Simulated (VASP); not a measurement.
Input of a VASP 6.6.1 run:

File INCAR:

```
PREC = Accurate ; ENCUT = 600
EDIFF = 1E-6 ; ISMEAR = -1
SIGMA = 0.05 ; LREAL = F
LASPH = T ; NELM = 60
ALGO = Normal ; ISIF = 3
LWAVE = F ; LCHARG = F
GGA = PS ; IBRION = 2
NSW = 60 ; EDIFFG = -0.005
PSTRESS = 41.0
```

File KPOINTS:

```
Automatic mesh
0
Gamma
  16 16 16
```

POSCAR

```
Li
1.0
    0.0000000000      2.0148680303      2.0148680303
    2.0148680303      0.0000000000      2.0148680303
    2.0148680303      2.0148680303      0.0000000000
Li
1
Direct
    0.0000000000      0.0000000000      0.0000000000
```

Potentials or basis: VASP PAW PBE potentials, release 64 (Li_sv).

Launch:

```bash
$ cat potpaw_PBE.64/Li_sv/POTCAR > POTCAR
$ mpirun -np 1 vasp_std > vasp.out
```

Problem. Estimate the relaxed volume.

Solution. 16.22 Å³/atom.

Problem. What does it give for the band gap on the k mesh?

Solution. None (metal or under the smearing width).

Problem. Estimate the relaxed cell.

Solution. a = 2.841 Å, b = 2.841 Å, c = 2.841 Å, α = 60.00°, β = 60.00°, γ = 60.00°.

Final structure:
```
Li
1.0
     0.00000    2.00923    2.00923
     2.00923    0.00000    2.00923
     2.00923    2.00923    0.00000
Li
1
Direct
  0.00000 0.00000 0.00000
```

Caveat: the cutoff is under 1.25 times the usual one of these potentials, so pressure, stress and relaxed cells hold a basis-set (Pulay) error; the cell is relaxed towards a set pressure, so the enthalpy falls and the energy may rise; the PAW data sets were made with another functional, which shifts forces and pressure a little.

Run time: the PBEsol cell relaxation behind this needed 6.1 s (wall time) on one MPI rank of Intel Xeon 6975P-C (Granite Rapids). The host was shared with other jobs, which can slow a run.
